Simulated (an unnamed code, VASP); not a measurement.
## One calculation of Sc2GaSbAs2, two programs

```
Sc Ga Sb As
1.0
     6.67678    0.00000    0.00000
     0.00000    6.67678    0.00000
     0.00000    0.00000    5.77989
Sc Ga Sb As
2 1 1 2
Direct
  0.00000 0.50000 0.00000
  0.50000 0.00000 0.00000
  0.00000 0.00000 0.50000
  0.50000 0.50000 0.50000
  0.00000 0.00000 0.33514
  0.00000 0.00000 0.66486
```

Alike in both runs: task single point; functional PBE; k mesh 4 × 4 × 4; occupations gaussian, width 0.1 eV; no spin polarisation.

```csv
,VASP,unnamed code
version,VASP 6.6.1,unnamed code
potentials or method,"VASP PAW PBE potentials, release 64 (Sc_sv, Ga_d, Sb, As)","scalar-relativistic, plane waves, PAW"
plane-wave cutoff (eV),520,420
valence electrons in the cell,50,80
```

|  | VASP | unnamed code | unnamed code less VASP |
| --- | --- | --- | --- |
| gap on the k mesh at the Fermi level (eV) | none | none | - |
| rms of the force components (eV/Å) | 146.845 | 305.860 | +159.0150 |

Atom by atom the forces differ by 159.014 eV/Å (rms over components). A gap of «none» marks a metal or a gap that the smearing closes. The two sets of potentials don't hold the same shells in valence.

Caveats: forces of over 1 eV/Å show positions far from the minimum, so gaps and moduli don't describe the material at rest. The runs have no spin-orbit coupling, so splittings on Sb are missing.

Time and hardware:

- unnamed code: 77 s of wall time on 1 thread of an Arm Neoverse V2, started by `dft run input.yaml --threads 1 --pin off --max-ram 2560MiB --backend cpu --events-out ev --progress --plain --runs-dir out`.

Each time is that of a single run on a host shared with other jobs, which can slow it. A time includes anything else that the run computed. The unnamed code was a development build.
